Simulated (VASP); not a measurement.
An input for the unnamed code (written as the equivalent of a VASP run, and not itself run):

Unnamed-code input:
```yaml
crystal:
  lattice:
    - [0.0000000, 2.3063190, 2.3063190]
    - [2.3063190, 0.0000000, 2.3063190]
    - [2.3063190, 2.3063190, 0.0000000]
  atoms:
    - { symbol: Zn, position: [0.0000000, 1.0000000, 0.0000000] }
    - { symbol: S, position: [0.5000000, 0.5000000, 0.5000000] }
kpoints:
  mp_grid: { grid: [14, 14, 14] }
hamiltonian:
  xc: pbesol
  pseudopotentials: { kind: paw }
scf:
  occupations: { method: methfessel_paxton, width: 0.1 }
  max_iter: 100
relax:
  max_steps: 40
  f_tol: 0.02
  cell: { p_target: 45 }
output: { forces: true, stress: true, eigenvalues: true }
```

Task: Write the VASP files for the same calculation (PBEsol).

Result: One answer among several that fit: 
**KPOINTS**
```
Automatic mesh
0
Gamma
14 14 14
0 0 0
```

**POSCAR**
```
ZnS
1
   -0.0000000000     2.3063189830     2.3063189830
    2.3063189830     0.0000000000     2.3063189830
    2.3063189830     2.3063189830    -0.0000000000
Zn S
1 1
Direct
  0.0000000000   1.0000000000   0.0000000000
  0.5000000000   0.5000000000   0.5000000000
```

INCAR:
```
PSTRESS=450
ISIF=3
LMAXMIX=4   # l cut-off of mixed one-centre charges
ISMEAR=1   # Methfessel-Paxton
GGA=PS   # PBEsol
ENCUT=500
NELM=100   # most electronic steps
EDIFF=1E-6   # SCF stop (eV)
SIGMA=0.1
IBRION=2   # conjugate gradients
PREC=Accurate
LASPH=.TRUE.
ALGO=Normal   # blocked Davidson
NSW=40   # most ionic steps
EDIFFG=-0.02   # ionic stop
LCHARG=.FALSE.
LWAVE=.FALSE.
SYSTEM=ZnS
LREAL=.FALSE.   # projection in real space or not
```

POTCAR, in this order: Zn S (PBE.64 set). Program: vasp_std.

The two are equivalent in intent, not identical: each code has its own PAW files, so the cut-off isn't converted (ENCUT is set for VASP's; basis.ecutwfc is left out, and the unnamed code then takes the one that its files recommend); the unnamed code stops its SCF on the density residual and VASP on the energy change (EDIFF).

The structure was generated: ZnS was put into the rock salt type (Fm-3m), which need not be its known phase. It was relaxed first under an external pressure of 45 GPa.
